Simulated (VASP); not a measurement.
Calculation: PBE GGA, VASP's PBE PAW potentials (set 64) (plane waves; VASP 6.6.1).

VASP ran on this input.

### INCAR
```
ALGO = Normal
EDIFF = 1E-6
EDIFFG = -0.02
ENCUT = 620
GGA = PE
IBRION = 2
ISIF = 3
ISMEAR = 1
LASPH = .TRUE.
LCHARG = .FALSE.
LMAXMIX = 4
LREAL = .FALSE.
LWAVE = .FALSE.
NELM = 100
NSW = 40
PREC = Accurate
PSTRESS = 200
SIGMA = 0.1
SYSTEM = NbN
```

**POSCAR**
```
NbN
1
    0.0000000000     2.1869156062     2.1869156062
    2.1869156062     0.0000000000     2.1869156062
    2.1869156062     2.1869156062     0.0000000000
Nb N
1 1
Direct
  0.0000000000   0.0000000000   0.0000000000
  0.5000000000   0.5000000000   0.5000000000
```

### KPOINTS
```
Automatic
0
Gamma
14 14 14
```

POTCAR, in this order: Nb_sv N (PBE.64 set). Program: vasp_std.

What VASP printed:

**OSZICAR**
```
       N       E                     dE             d eps       ncg     rms          rms(c)
DAV:   1     0.194237828662E+03    0.19424E+03   -0.11534E+04  2704   0.168E+03
DAV:   2    -0.114997226661E+02   -0.20574E+03   -0.19794E+03  3055   0.544E+02
DAV:   3    -0.232094220358E+02   -0.11710E+02   -0.11179E+02  3775   0.114E+02
DAV:   4    -0.239420671481E+02   -0.73265E+00   -0.72642E+00  4127   0.276E+01
DAV:   5    -0.239706607944E+02   -0.28594E-01   -0.28576E-01  3944   0.405E+00    0.130E+01
DAV:   6    -0.206580965757E+02    0.33126E+01   -0.15601E+01  4457   0.400E+01    0.456E+00
DAV:   7    -0.205286302428E+02    0.12947E+00   -0.78462E-01  3813   0.105E+01    0.280E+00
DAV:   8    -0.205191563569E+02    0.94739E-02   -0.18133E-01  3682   0.473E+00    0.849E-01
DAV:   9    -0.205150616519E+02    0.40947E-02   -0.39481E-02  3922   0.214E+00    0.467E-01
DAV:  10    -0.205151943890E+02   -0.13274E-03   -0.20334E-03  3673   0.611E-01    0.169E-01
DAV:  11    -0.205150809655E+02    0.11342E-03   -0.73768E-04  3473   0.283E-01    0.349E-02
DAV:  12    -0.205150817898E+02   -0.82428E-06   -0.39615E-05  3923   0.861E-02    0.112E-02
DAV:  13    -0.205150822558E+02   -0.46603E-06   -0.20174E-06  2866   0.219E-02
   1 F= -.17903850E+02 E0= -.17903615E+02  d E =-.179039E+02
       N       E                     dE             d eps       ncg     rms          rms(c)
DAV:   1    -0.213441451048E+02   -0.82906E+00   -0.42004E+01  2750   0.978E+01    0.100E+01
DAV:   2    -0.203235673013E+02    0.10206E+01   -0.25276E+00  3321   0.256E+01    0.339E+00
DAV:   3    -0.201195366903E+02    0.20403E+00   -0.13538E+00  4369   0.124E+01    0.184E+00
DAV:   4    -0.201429493281E+02   -0.23413E-01   -0.44609E-02  3638   0.270E+00    0.852E-01
DAV:   5    -0.201607103208E+02   -0.17761E-01   -0.47849E-02  4920   0.171E+00    0.466E-01
DAV:   6    -0.201634562322E+02   -0.27459E-02   -0.40297E-03  4986   0.557E-01    0.194E-01
DAV:   7    -0.201632115156E+02    0.24472E-03   -0.37903E-04  3235   0.253E-01    0.574E-02
DAV:   8    -0.201631802402E+02    0.31275E-04   -0.23367E-04  4553   0.119E-01    0.141E-02
DAV:   9    -0.201631816334E+02   -0.13932E-05   -0.32115E-06  2857   0.227E-02    0.119E-02
DAV:  10    -0.201631797805E+02    0.18529E-05   -0.23312E-06  2058   0.222E-02    0.761E-04
DAV:  11    -0.201631799994E+02   -0.21886E-06   -0.36120E-07  1412   0.955E-03
   2 F= -.17793229E+02 E0= -.17792995E+02  d E =0.110621E+00
       N       E                     dE             d eps       ncg     rms          rms(c)
DAV:   1    -0.210267943055E+02   -0.86361E+00   -0.21556E+01  2874   0.715E+01    0.606E+00
DAV:   2    -0.205702303005E+02    0.45656E+00   -0.16482E+00  3635   0.193E+01    0.256E+00
DAV:   3    -0.204461937380E+02    0.12404E+00   -0.58255E-01  4879   0.845E+00    0.846E-01
DAV:   4    -0.204550745783E+02   -0.88808E-02   -0.18409E-02  3782   0.123E+00    0.534E-01
DAV:   5    -0.204608855174E+02   -0.58109E-02   -0.70674E-03  5011   0.516E-01    0.328E-01
DAV:   6    -0.204651389541E+02   -0.42534E-02   -0.79641E-03  4966   0.786E-01    0.700E-02
DAV:   7    -0.204651735897E+02   -0.34636E-04   -0.31583E-04  3258   0.185E-01    0.125E-02
DAV:   8    -0.204651774488E+02   -0.38591E-05   -0.34657E-05  5239   0.505E-02    0.639E-03
DAV:   9    -0.204651769662E+02    0.48263E-06   -0.41445E-06  3603   0.176E-02
   3 F= -.17921746E+02 E0= -.17921506E+02  d E =-.178957E-01
```

**OUTCAR**
```
------------------------ aborting loop because EDIFF is reached ----------------------------------------
  FORCE on cell =-STRESS in cart. coord.  units (eV):
  Direction    XX          YY          ZZ          XY          YZ          ZX
  --------------------------------------------------------------------------------------
  Total        2.5065894      2.5065894      2.5065894      0.0000000      0.0000000     -0.0000000
  in kB      197.1029897    197.1029897    197.1029897      0.0000000      0.0000000     -0.0000000
  external PRESSURE =      -2.8970103 kB  Pullay stress =     200.0000000 kB
  volume of cell :       20.38
      direct lattice vectors                 reciprocal lattice vectors
     0.000000000  2.167821530  2.167821530    -0.230646293  0.230646293  0.230646293
     2.167821530  0.000000000  2.167821530     0.230646293 -0.230646293  0.230646293
     2.167821530  2.167821530  0.000000000     0.230646293  0.230646293 -0.230646293
  FREE ENERGIE OF THE ION-ELECTRON SYSTEM (eV)
  ---------------------------------------------------
  free  energy   TOTEN  =       -20.4651769662 eV

  energy  without entropy=      -20.4644587047  energy(sigma->0) =      -20.46493755
  enthalpy is  TOTEN    =       -17.9217458240 eV   P V=        2.5434311422

 reached required accuracy - stopping structural energy minimisation
```
(Selected blocks of OUTCAR.)

File CONTCAR:
```
NbN
   1.00000000000000
     0.0000000000000000    2.1678215299125667    2.1678215299125667
     2.1678215299125667    0.0000000000000000    2.1678215299125667
     2.1678215299125667    2.1678215299125667    0.0000000000000000
  Nb              N
     1     1
Direct
     0.0000000000000000    0.0000000000000000    0.0000000000000000
     0.5000000000000000    0.5000000000000000    0.5000000000000000
```

Energy and stress use the plane-wave basis of the starting cell.

The compound is NbN in the rock salt structure, the cubic δ form, which competes with hexagonal ones. This run relaxes it under an external pressure of 20 GPa. Symmetry was kept, so distortions that lower it aren't found. VASP warned that the highest band is occupied, so more bands are needed.
